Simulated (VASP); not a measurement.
# LaPRuO (P4/nmm) in VASP: a series of runs

One crystal, LaPRuO, is run at these levels: PBEsol; tasks: relaxation of cell and atoms.

Everything below comes from runs of VASP 6.6.1. Logs are shortened: lines on timing, memory, paths and dates and some standing lists are left out, and cuts for length are marked.

## 1. Starting point

Symmetry: P4/nmm, No. 129, tetragonal system. Conventional cell: a = 4.048 Å, b = 4.048 Å, c = 8.410 Å, α = 90.00°, β = 90.00°, γ = 90.00°. La (site symmetry 4mm) is surrounded by 4 O at 2.39 Å. P (site symmetry 4mm) is surrounded by 4 Ru at 2.37 Å. Ru (site symmetry -4m2) is surrounded by 4 P at 2.37 Å. Around O (site symmetry -4m2) lie 4 La at 2.39 Å.

The cell was built by a generator and needn't be a form met in nature.

## 2. Relaxation of cell and atoms, PBEsol

The input, INCAR:

```
PREC = Accurate
ENCUT = 600
EDIFF = 1E-6
ISMEAR = 0
SIGMA = 0.03
LREAL = False
LASPH = True
NELM = 80
ALGO = Normal
ISIF = 3
LWAVE = False
LCHARG = False
GGA = PS
IBRION = 2
NSW = 90
EDIFFG = -0.01
KPAR = 2
```

The input, KPOINTS:

```
regular mesh
0
Gamma
  8 8 4
```

The input, POSCAR:

```
LaPRuO
1.0
    4.0480000000      0.0000000000      0.0000000000
    0.0000000000      4.0480000000      0.0000000000
    0.0000000000      0.0000000000      8.4100000000
La P Ru O
2 2 2 2
Direct
    0.0000000000      0.5000000000      0.8490630000
    0.5000000000      0.0000000000      0.1509370000
    0.5000000000      0.0000000000      0.6470500000
    0.0000000000      0.5000000000      0.3529500000
    0.0000000000      0.0000000000      0.5000000000
    0.5000000000      0.5000000000      0.5000000000
    0.5000000000      0.5000000000      0.0000000000
    0.0000000000      0.0000000000      0.0000000000
```

Potentials or basis: VASP PAW PBE potentials, release 64 (La, P, Ru_pv, O).

The run is started by

```bash
> cat potpaw_PBE.64/La/POTCAR potpaw_PBE.64/P/POTCAR potpaw_PBE.64/Ru_pv/POTCAR potpaw_PBE.64/O/POTCAR > POTCAR
> mpirun -np 2 vasp_std > vasp.out
```

OUTCAR:

```text
PREC = Accurate
   ENCUT = 600
   EDIFF = 1E-6
   ISMEAR = 0
   LREAL = False
   LASPH = True
   NELM = 80
   ISIF = 3
   GGA = PS
   IBRION = 2
   NSW = 90
   EDIFFG = -0.01

 ion  position               nearest neighbor table
   1  0.000  0.500  0.849-   7 2.39   8 2.39   8 2.39   7 2.39
   2  0.500  0.000  0.151-   7 2.39   8 2.39   7 2.39   8 2.39
   3  0.500  0.000  0.647-   5 2.37   6 2.37   6 2.37   5 2.37
   4  0.000  0.500  0.353-   5 2.37   6 2.37   5 2.37   6 2.37
   5  0.000  0.000  0.500-   3 2.37   4 2.37   4 2.37   3 2.37   6 2.86   6 2.86   6 2.86   6 2.86

   6  0.500  0.500  0.500-   3 2.37   4 2.37   3 2.37   4 2.37   5 2.86   5 2.86   5 2.86   5 2.86

   7  0.500  0.500  0.000-   1 2.39   2 2.39   2 2.39   1 2.39
   8  0.000  0.000  0.000-   1 2.39   2 2.39   1 2.39   2 2.39

  LATTYP: Found a simple tetragonal cell.
 ALAT       =     4.0480000000
 C/A-ratio  =     2.0775691700

  Lattice vectors:

 A1 = (   4.0480000000,   0.0000000000,   0.0000000000)
 A2 = (   0.0000000000,   4.0480000000,   0.0000000000)
 A3 = (   0.0000000000,   0.0000000000,   8.4100000000)

Analysis of symmetry for initial positions (statically):
=====================================================================
 Subroutine PRICEL returns:
 Original cell was already a primitive cell.

 Routine SETGRP: Setting up the symmetry group for a
 simple tetragonal supercell.

 Subroutine GETGRP returns: Found 16 space group operations
 (whereof  8 operations were pure point group operations)
 out of a pool of 16 trial point group operations.

The static configuration has the point symmetry D_2d.
 The point group associated with its full space group is D_4h.

Analysis of symmetry for dynamics (positions and initial velocities):
=====================================================================
 Subroutine PRICEL returns:
 Original cell was already a primitive cell.

 Routine SETGRP: Setting up the symmetry group for a
 simple tetragonal supercell.

 Subroutine GETGRP returns: Found 16 space group operations
 (whereof  8 operations were pure point group operations)
 out of a pool of 16 trial point group operations.

The dynamic configuration has the point symmetry D_2d.
 The point group associated with its full space group is D_4h.

 Subroutine INISYM returns: Found 16 space group operations
 (whereof  8 operations are pure point group operations),
 and found     1 'primitive' translations

----------------------------------------------------------------------------------------

                                     Primitive cell

  volume of cell :     137.8088

  direct lattice vectors                    reciprocal lattice vectors
     4.048000000  0.000000000  0.000000000     0.247035573  0.000000000  0.000000000
     0.000000000  4.048000000  0.000000000     0.000000000  0.247035573  0.000000000
     0.000000000  0.000000000  8.410000000     0.000000000  0.000000000  0.118906064

  length of vectors
     4.048000000  4.048000000  8.410000000     0.247035573  0.247035573  0.118906064

  position of ions in fractional coordinates (direct lattice)
     0.000000000  0.500000000  0.849063000
     0.500000000  0.000000000  0.150937000
     0.500000000  0.000000000  0.647050000
     0.000000000  0.500000000  0.352950000
     0.000000000  0.000000000  0.500000000
     0.500000000  0.500000000  0.500000000
     0.500000000  0.500000000  0.000000000
     0.000000000  0.000000000  0.000000000

  ion indices of the primitive-cell ions
   primitive index   ion index
                 1           1
                 2           2
                 3           3
                 4           4
                 5           5
                 6           6
                 7           7
                 8           8

----------------------------------------------------------------------------------------

 KPOINTS: regular mesh

Automatic generation of k-mesh.
 Grid dimensions read from file:
 generate k-points for:    8    8    4

 Generating k-lattice:

  Cartesian coordinates                     Fractional coordinates (reciprocal lattice)
     0.030879447  0.000000000  0.000000000     0.125000000  0.000000000  0.000000000
     0.000000000  0.030879447  0.000000000     0.000000000  0.125000000  0.000000000
     0.000000000  0.000000000  0.029726516     0.000000000  0.000000000  0.250000000

  Length of vectors
     0.030879447  0.030879447  0.029726516

  Shift w.r.t. Gamma in fractional coordinates (k-lattice)
     0.000000000  0.000000000  0.000000000

 Subroutine IBZKPT returns following result:
 ===========================================

 Found     45 irreducible k-points:

 Following reciprocal coordinates:
            Coordinates               Weight
  0.000000  0.000000  0.000000      1.000000
  0.125000  0.000000  0.000000      4.000000
  0.250000  0.000000  0.000000      4.000000
  0.375000  0.000000  0.000000      4.000000
  0.500000  0.000000  0.000000      2.000000
  0.125000  0.125000  0.000000      4.000000
[... 16 lines left out ...]
  0.375000  0.125000  0.250000     16.000000
  0.500000  0.125000  0.250000      8.000000
 [... further k-points ...]
   k-points           NKPTS =     45   k-points in BZ     NKDIM =     45   number of bands    NBANDS=     43
   number of dos      NEDOS =    301   number of ions     NIONS =      8
   total plane-waves  NPLWV =  71680
   dimension x,y,z NGX =    32 NGY =   32 NGZ =   70
   dimension x,y,z NGXF=    64 NGYF=   64 NGZF=  140
   ions per type =               2   2   2   2
   NGX,Y,Z   is equivalent  to a cutoff of  13.14, 13.14, 13.84 a.u.
   NGXF,Y,Z  is equivalent  to a cutoff of  26.28, 26.28, 27.67 a.u.
 SYSTEM =  unknown system
   PREC   = accura    normal or accurate (medium, high low for compatibility)
   ISTART =      0    job   : 0-new  1-cont  2-samecut
   ICHARG =      2    charge: 1-file 2-atom 10-const
   ISPIN  =      1    spin polarized calculation?
   LNONCOLLINEAR =      F non collinear calculations
   LSORBIT =      F    spin-orbit coupling
   LASPH  =      T    aspherical Exc in radial PAW
   ENCUT  =  600.0 eV  44.10 Ry    6.64 a.u.   8.08  8.08 16.80*2*pi/ulx,y,z
   NELM   =     80;   NELMIN=  2; NELMDL= -5     # of ELM steps
   EDIFF  = 0.1E-05   stopping-criterion for ELM
   LREAL  =      F    real-space projection
   EDIFFG = -.1E-01   stopping-criterion for IOM
   NSW    =     90    number of steps for IOM
   IBRION =      2    ionic relax: 0-MD 1-quasi-New 2-CG
   NFREE  =      1    steps in history (QN), initial steepest desc. (CG)
   ISIF   =      3    stress and relaxation
   ISYM   =      2    0-nonsym 1-usesym 2-fastsym
   POTIM  = 0.5000    time-step for ionic-motion
   TEBEG  =    0.0;   TEEND  =   0.0 temperature during run
   PSTRESS=    0.0 pullay stress
   NELECT =      72.0000    total number of electrons
   NUPDOWN=      -1.0000    fix difference up-down
   EMIN   =  10.00;   EMAX   =-10.00  energy-range for DOS
   EFERMI =   0.00;   METHOD = LEGACY
   ISMEAR =     0;   SIGMA  =   0.03  broadening in eV -4-tet -1-fermi 0-gaus
   EFERMI_NEDOS =   21; number of points for ismear=-14 and -15
   IALGO  =     38    algorithm
   IMIX   =      4    mixing-type and parameters
     AMIX     =   0.40;   BMIX     =  1.00
     AMIX_MAG =   1.60;   BMIX_MAG =  1.00
  volume/ion in A,a.u.               =      17.23       116.25
  Fermi-wavevector in a.u.,A,eV,Ry     =   1.318540  2.491679 23.654380  1.738548
  Thomas-Fermi vector in A             =   2.448503
   LORBIT       =      0    0 simple, 1 ext, 2 COOP (PROOUT), +10 PAW based schemes
   GGA     = PS    functional components
   LHFCALC =     F    Hartree Fock is set to
   AEXX    =    0.0000 exact exchange contribution
   IVDW    =     0    specifies the selected vdW correction
   LEPSILON=     F    determine dielectric tensor
   LRPA    =     F    only Hartree local field effects (RPA)
 conjugate gradient relaxation of ions
 non-spin polarized calculation
 Gauss-broadening in eV      SIGMA  =   0.03
  energy-cutoff  :      600.00
  volume of cell :      137.81
 maximum number of plane-waves:      4645
   NGX = 17   NGY = 17   NGZ = 33

--------------------------------------- Ionic step        1  -------------------------------------------

 number of electron      72.0000013 magnetization

 Free energy of the ion-electron system (eV)
  ---------------------------------------------------
  ext. energy  EPLUGINS =         0.00000000
  ---------------------------------------------------
  free energy    TOTEN  =       -69.57218048 eV

  energy without entropy =      -69.57038228  energy(sigma->0) =      -69.57128138

------------------------ aborting loop because EDIFF is reached ----------------------------------------

  FORCE on cell =-STRESS in cart. coord.  units (eV):
  Direction    XX          YY          ZZ          XY          YZ          ZX
  --------------------------------------------------------------------------------------
  -------------------------------------------------------------------------------------
  Total       -5.6905735     -5.6905735     -4.9689301      0.0000000      0.0000000      0.0000000
  in kB      -66.1591039    -66.1591039    -57.7692152      0.0000000      0.0000000      0.0000000
  external PRESSURE =     -63.3624744 kB  Pullay stress =       0.0000000 kB
[... 107 lines left out ...]
  FREE ENERGIE OF THE ION-ELECTRON SYSTEM (eV)
  ---------------------------------------------------
  free  energy   TOTEN  =       -69.7452299216 eV

  energy  without entropy=      -69.7436751633  energy(sigma->0) =      -69.74445254

[... ionic steps 4 to 10 ...]

--------------------------------------- Ionic step       11  -------------------------------------------

 number of electron      71.9999996 magnetization

------------------------ aborting loop because EDIFF is reached ----------------------------------------

  FORCE on cell =-STRESS in cart. coord.  units (eV):
  Direction    XX          YY          ZZ          XY          YZ          ZX
  --------------------------------------------------------------------------------------
  -------------------------------------------------------------------------------------
  Total        0.2362923      0.2362923      0.2311607      0.0000000      0.0000000      0.0000000
  in kB        2.8123677      2.8123677      2.7512913      0.0000000      0.0000000      0.0000000
  external PRESSURE =       2.7920089 kB  Pullay stress =       0.0000000 kB
[... 69 lines left out ...]
  energy  without entropy=      -69.7859721218  energy(sigma->0) =      -69.78672686

--------------------------------------- Ionic step       13  -------------------------------------------

 number of electron      71.9999998 magnetization

 Free energy of the ion-electron system (eV)
  ---------------------------------------------------
  ext. energy  EPLUGINS =         0.00000000
  ---------------------------------------------------
  free energy    TOTEN  =       -69.78754556 eV

  energy without entropy =      -69.78605505  energy(sigma->0) =      -69.78680031

 E-fermi :   8.8737     XC(G=0): -11.3728

 val. band max:        8.8607675544   @ k =   0.1250   0.1250   0.2500
 cond. band min:       8.8769498033   @ k =   0.3750   0.3750   0.5000
 fundamental gap:      0.0161822489
 Fermi energy:         8.8737127671

 k-point     1 :       0.0000    0.0000    0.0000
  band No.  band energies     occupation
      1     -33.7172      2.00000
      2     -33.7172      2.00000
      3     -33.4065      2.00000
      4     -33.4065      2.00000
      5     -33.3292      2.00000
      6     -33.2490      2.00000
[... 1093 lines left out ...]
     42      12.0126      0.00000
     43      12.2180      0.00000

 [... further k-points ...]

------------------------ aborting loop because EDIFF is reached ----------------------------------------

  FORCE on cell =-STRESS in cart. coord.  units (eV):
  Direction    XX          YY          ZZ          XY          YZ          ZX
  --------------------------------------------------------------------------------------
  -------------------------------------------------------------------------------------
  Total        0.0096411      0.0096411      0.0475951      0.0000000      0.0000000      0.0000000
  in kB        0.1145819      0.1145819      0.5656561      0.0000000      0.0000000      0.0000000
  external PRESSURE =       0.2649399 kB  Pullay stress =       0.0000000 kB
[... 23 lines left out ...]
  FREE ENERGIE OF THE ION-ELECTRON SYSTEM (eV)
  ---------------------------------------------------
  free  energy   TOTEN  =       -69.7875455589 eV

  energy  without entropy=      -69.7860550514  energy(sigma->0) =      -69.78680031

 reached required accuracy - stopping structural energy minimisation
```

Wall time 25 min (2 MPI ranks of Intel Xeon Platinum 8488C (Sapphire Rapids), shared host); peak memory 0.5 GiB.

What came out:

```yaml
Free_energy: -69.7875 eV
Relaxed_volume: 16.85 Å³/atom
Relaxed_cell: a = 4.019 Å, b = 4.019 Å, c = 8.347 Å, α = 90.00°, β = 90.00°, γ = 90.00°
Space_group_after_relaxing_to_0.05_Å: P4/nmm (No. 129)
Energy_gained_by_relaxing: 26.9 meV/atom
Ionic_steps: 13
Pressure_after_relaxing: 0.0 GPa
Band_gap_on_the_k_mesh: none (metal or under the smearing width)
```

Forces in eV/Å, atoms in the order of the input:
```
La   0.000  0.000  0.003
La   0.000  0.000 -0.003
P    0.000  0.000  0.002
P    0.000  0.000 -0.002
Ru   0.000  0.000  0.000
Ru   0.000  0.000  0.000
O    0.000  0.000  0.000
O    0.000  0.000  0.000
```

Step by step:
| step | energy change (eV) | largest force (eV/Å) | pressure (GPa) | volume (Å³) |
| --- | --- | --- | --- | --- |
| 1 | 0.0000 | 1.3192 | -6.34 | 137.81 |
| 2 | 0.2474 | 1.3110 | 15.28 | 124.66 |
| 3 | -0.1730 | 0.5226 | 0.95 | 132.40 |
| 4 | -0.1731 | 0.5047 | 1.11 | 132.29 |
| 5 | -0.2050 | 0.3096 | 0.51 | 133.60 |
| 6 | -0.2117 | 0.2140 | -0.15 | 135.19 |
| 7 | -0.2137 | 0.1325 | 0.05 | 134.69 |
| 8 | -0.2137 | 0.1259 | 0.07 | 134.65 |
| 9 | -0.2151 | 0.0292 | -0.15 | 134.85 |
| 10 | -0.2152 | 0.0232 | -0.14 | 134.87 |
| 11 | -0.2152 | 0.0325 | 0.28 | 134.61 |
| 12 | -0.2153 | 0.0051 | 0.06 | 134.74 |
| 13 | -0.2154 | 0.0028 | 0.03 | 134.81 |

Final structure:
```
La P Ru O
1.0
     4.01872    0.00000    0.00000
     0.00000    4.01872    0.00000
     0.00000    0.00000    8.34727
La P Ru O
2 2 2 2
Direct
  0.00000 0.50000 0.85404
  0.50000 0.00000 0.14596
  0.50000 0.00000 0.63796
  0.00000 0.50000 0.36204
  0.00000 0.00000 0.50000
  0.50000 0.50000 0.50000
  0.50000 0.50000 0.00000
  0.00000 0.00000 0.00000
```

Levels at points of the mesh, in eV from the Fermi level:
| k point | band 34 | band 35 | band 36 | band 37 | band 38 | band 39 |
| --- | --- | --- | --- | --- | --- | --- |
| (0.00, 0.00, 0.00) | -0.07 | 0.35 | 0.35 | 1.53 | 1.56 | 2.54 |
| (0.50, 0.00, 0.00) | -2.03 | -0.82 | -0.82 | 1.72 | 1.72 | 1.95 |
| (0.50, 0.50, 0.00) | -1.80 | -0.75 | -0.75 | -0.66 | -0.66 | 1.80 |
| (0.00, 0.00, 0.50) | 0.11 | 0.34 | 0.34 | 1.17 | 1.56 | 1.91 |
| (0.50, 0.00, 0.50) | -1.98 | -0.91 | -0.91 | 1.91 | 1.91 | 2.11 |
| (0.50, 0.50, 0.50) | -1.90 | -0.76 | -0.76 | -0.66 | -0.66 | 1.80 |

Caveat: the PAW data sets were made with another functional, which shifts forces and pressure a little. Spin-orbit coupling is left out, which matters for the levels of La.

## 3. Relaxation of cell and atoms, PBEsol

This run uses another cell than the first one, of 16.85 Å³/atom, 0.978 times its volume.

Changes to INCAR since step 2:

```diff
@@ -2,3 +2,3 @@
 ENCUT = 600
-EDIFF = 1E-6
+EDIFF = 1E-7
 ISMEAR = 0
@@ -15,3 +15,3 @@
 NSW = 90
-EDIFFG = -0.01
+EDIFFG = -0.005
 KPAR = 2
```

KPOINTS is that of step 2.

The input, POSCAR:

```
LaPRuO                                  
1.0
    4.0187200797      0.0000000000      0.0000000000
    0.0000000000      4.0187200797      0.0000000000
    0.0000000000      0.0000000000      8.3472695179
  La              P               Ru              O             
     2     2     2     2
Direct
     0.0000000000000000    0.5000000000000000    0.8540420868571004
     0.5000000000000000    0.0000000000000000    0.1459579131428996
     0.5000000000000000    0.0000000000000000    0.6379557707120826
     0.0000000000000000    0.5000000000000000    0.3620442292879172
     1.0000000000000000    0.0000000000000000    0.5000000000000000
     0.5000000000000000    0.5000000000000000    0.5000000000000000
     0.5000000000000000    0.5000000000000000    0.0000000000000000
     1.0000000000000000    0.0000000000000000    0.0000000000000000
```

Potentials or basis: VASP PAW PBE potentials, release 64 (La, P, Ru_pv, O).

The run is started by

```bash
> cat potpaw_PBE.64/La/POTCAR potpaw_PBE.64/P/POTCAR potpaw_PBE.64/Ru_pv/POTCAR potpaw_PBE.64/O/POTCAR > POTCAR
> mpirun -np 2 vasp_std > vasp.out
```

Wall time 5.3 min (2 MPI ranks of Intel Xeon Platinum 8488C (Sapphire Rapids), shared host); peak memory 0.49 GiB.

It converged, with:

```yaml
Free_energy: -69.7849 eV
Relaxed_volume: 16.86 Å³/atom
Relaxed_cell: a = 4.019 Å, b = 4.019 Å, c = 8.350 Å, α = 90.00°, β = 90.00°, γ = 90.00°
Space_group_after_relaxing_to_0.05_Å: P4/nmm (No. 129)
Energy_gained_by_relaxing: 0.0 meV/atom
Ionic_steps: 2
Pressure_after_relaxing: 0.0 GPa
Largest_force_after_relaxing: 0.005 eV/Å
Band_gap_on_the_k_mesh: none (metal or under the smearing width)
```

Forces in eV/Å, atoms in the order of the input:
```
La   0.000  0.000  0.004
La   0.000  0.000 -0.004
P    0.000  0.000 -0.005
P    0.000  0.000  0.005
Ru   0.000  0.000  0.000
Ru   0.000  0.000  0.000
O    0.000  0.000  0.000
O    0.000  0.000  0.000
```

Final structure:
```yaml
crystal:
  lattice:
    - [4.01896, 0.00000, 0.00000]
    - [0.00000, 4.01896, 0.00000]
    - [0.00000, 0.00000, 8.34990]
  atoms:
    - { symbol: La, position: [0.00000, 0.50000, 0.85407] }
    - { symbol: La, position: [0.50000, 0.00000, 0.14593] }
    - { symbol: P, position: [0.50000, 0.00000, 0.63797] }
    - { symbol: P, position: [0.00000, 0.50000, 0.36203] }
    - { symbol: Ru, position: [0.00000, 0.00000, 0.50000] }
    - { symbol: Ru, position: [0.50000, 0.50000, 0.50000] }
    - { symbol: O, position: [0.50000, 0.50000, 0.00000] }
    - { symbol: O, position: [0.00000, 0.00000, 0.00000] }
```

Levels at points of the mesh, in eV from the Fermi level:
| k point | band 32 | band 33 | band 34 | band 35 | band 36 | band 37 | band 38 | band 39 | band 40 | band 41 |
| --- | --- | --- | --- | --- | --- | --- | --- | --- | --- | --- |
| (0.00, 0.00, 0.00) | -1.35 | -0.17 | -0.07 | 0.35 | 0.35 | 1.53 | 1.56 | 2.54 | 2.82 | 3.08 |
| (0.50, 0.00, 0.00) | -2.25 | -2.02 | -2.02 | -0.82 | -0.82 | 1.72 | 1.72 | 1.95 | 1.95 | 3.02 |
| (0.50, 0.50, 0.00) | -2.57 | -1.80 | -1.80 | -0.75 | -0.75 | -0.66 | -0.66 | 1.80 | 1.80 | 3.14 |
| (0.00, 0.00, 0.50) | -1.16 | -0.17 | 0.11 | 0.34 | 0.34 | 1.17 | 1.56 | 1.91 | 3.07 | 3.08 |
| (0.50, 0.00, 0.50) | -2.28 | -1.98 | -1.98 | -0.91 | -0.91 | 1.91 | 1.91 | 2.11 | 2.11 | 3.14 |
| (0.50, 0.50, 0.50) | -2.52 | -1.90 | -1.90 | -0.76 | -0.76 | -0.66 | -0.66 | 1.80 | 1.80 | 3.15 |

Caveat: the PAW data sets were made with another functional, which shifts forces and pressure a little. The run has no spin-orbit coupling, so splittings on La are missing.
